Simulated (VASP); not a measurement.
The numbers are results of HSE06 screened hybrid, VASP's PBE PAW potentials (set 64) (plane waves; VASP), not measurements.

Input for VASP

### INCAR
```
AEXX  =  0.25
ALGO  =  Normal
EDIFF  =  1E-6
ENCUT  =  400
GGA  =  PE
HFSCREEN  =  0.2
ISIF  =  2
ISMEAR  =  0
ISYM  =  3
LASPH  =  .TRUE.
LCHARG  =  .FALSE.
LHFCALC  =  .TRUE.
LMAXMIX  =  4
LREAL  =  .FALSE.
LWAVE  =  .FALSE.
NELM  =  60
PREC  =  Accurate
PRECFOCK  =  Fast
SIGMA  =  0.05
SYSTEM  =  MoSe2
```

File KPOINTS:
```
Automatic mesh
0
Gamma
6 6 1
0 0 0
```

POSCAR:
```
MoSe2
1
    3.3231709385     0.0000000000     0.0000000000
   -1.6615854692     2.8779503762     0.0000000000
    0.0000000000     0.0000000000    19.2494521692
Mo Se
1 2
Direct
  0.6666670000   0.3333330000   0.5000000000
  0.3333330000   0.6666670000   0.4132310305
  0.3333330000   0.6666670000   0.5867689695
```

KPOINTS_OPT:
```
named points and PBE's band edges
4
Reciprocal
  0.000000   0.000000   0.000000 1 ! GAMMA
  0.333330   0.333330   0.000000 1 ! K
  0.500000   0.000000   0.000000 1 ! M
  0.339080   0.321840   0.000000 1 ! near an edge
```

POTCAR, in this order: Mo_sv Se (PBE.64 set). Program: vasp_std. Read from the step before: WAVECAR.

What VASP printed:

OSZICAR:
```
       N       E                     dE             d eps       ncg     rms          rms(c)
DAV:   1    -0.241007689013E+02   -0.24101E+02   -0.94725E-01   255   0.732E+00    0.293E+00
DAV:   2    -0.240673665433E+02    0.33402E-01   -0.22252E-01   246   0.370E+00    0.154E+00
DAV:   3    -0.240717353820E+02   -0.43688E-02   -0.75909E-03   248   0.648E-01    0.849E-01
DAV:   4    -0.240699286870E+02    0.18067E-02   -0.12610E-02   238   0.638E-01    0.453E-01
DAV:   5    -0.240699180084E+02    0.10679E-04   -0.14953E-03   239   0.327E-01    0.235E-01
DAV:   6    -0.240699176343E+02    0.37407E-06   -0.63379E-04   254   0.151E-01    0.134E-01
DAV:   7    -0.240699071619E+02    0.10472E-04   -0.92860E-05   256   0.843E-02    0.677E-02
DAV:   8    -0.240699164410E+02   -0.92791E-05   -0.24961E-05   290   0.287E-02    0.340E-02
DAV:   9    -0.240699182271E+02   -0.17861E-05   -0.85644E-06   208   0.205E-02    0.204E-02
DAV:  10    -0.240699219797E+02   -0.37526E-05   -0.94972E-07   188   0.758E-03    0.111E-02
DAV:  11    -0.240699242433E+02   -0.22637E-05   -0.77783E-07   188   0.661E-03    0.550E-03
DAV:  12    -0.240699258786E+02   -0.16353E-05   -0.10623E-07   153   0.271E-03    0.303E-03
DAV:  13    -0.240699271057E+02   -0.12271E-05   -0.72397E-08   146   0.178E-03    0.182E-03
DAV:  14    -0.240699279758E+02   -0.87015E-06   -0.24985E-08   119   0.104E-03
   1 F= -.24069928E+02 E0= -.24069928E+02  d E =-.552363E-19
       N       E                     dE             ncg
```

### OUTCAR
```
------------------------ aborting loop because EDIFF is reached ----------------------------------------
  FORCE on cell =-STRESS in cart. coord.  units (eV):
  Direction    XX          YY          ZZ          XY          YZ          ZX
  --------------------------------------------------------------------------------------
  Total       -1.8727528     -1.8727527     -2.1049211     -0.0000000     -0.0000000      0.0000000
  in kB      -16.2980889    -16.2980880    -18.3185899     -0.0000000     -0.0000000      0.0000000
  external PRESSURE =     -16.9715889 kB  Pullay stress =       0.0000000 kB
  volume of cell :      184.10
      direct lattice vectors                 reciprocal lattice vectors
     3.323170939  0.000000000  0.000000000     0.300917412  0.173734754  0.000000000
    -1.661585469  2.877950376  0.000000000     0.000000000  0.347469508  0.000000000
     0.000000000  0.000000000 19.249452169     0.000000000  0.000000000  0.051949530
 POSITION                                       TOTAL-FORCE (eV/Angst)
 -----------------------------------------------------------------------------------
      1.66159      0.95932      9.62473         0.000000     -0.000000      0.000000
     -0.00000      1.91863      7.95447        -0.000000      0.000000      0.595584
     -0.00000      1.91863     11.29498        -0.000000      0.000000     -0.595584
 -----------------------------------------------------------------------------------
    total drift:                               -0.001959      0.001031      0.000000
  FREE ENERGIE OF THE ION-ELECTRON SYSTEM (eV)
  ---------------------------------------------------
  free  energy   TOTEN  =       -24.0699279758 eV

  energy  without entropy=      -24.0699279758  energy(sigma->0) =      -24.06992798

  exchange ACFDT corr.  =         0.00000000  see jH, gK, PRB 81, 115126
```
(Selected blocks of OUTCAR.)

The cell holds a wide vacuum, so values per volume refer to the whole cell.

The cell is a sheet with vacuum, built from a generated structure.
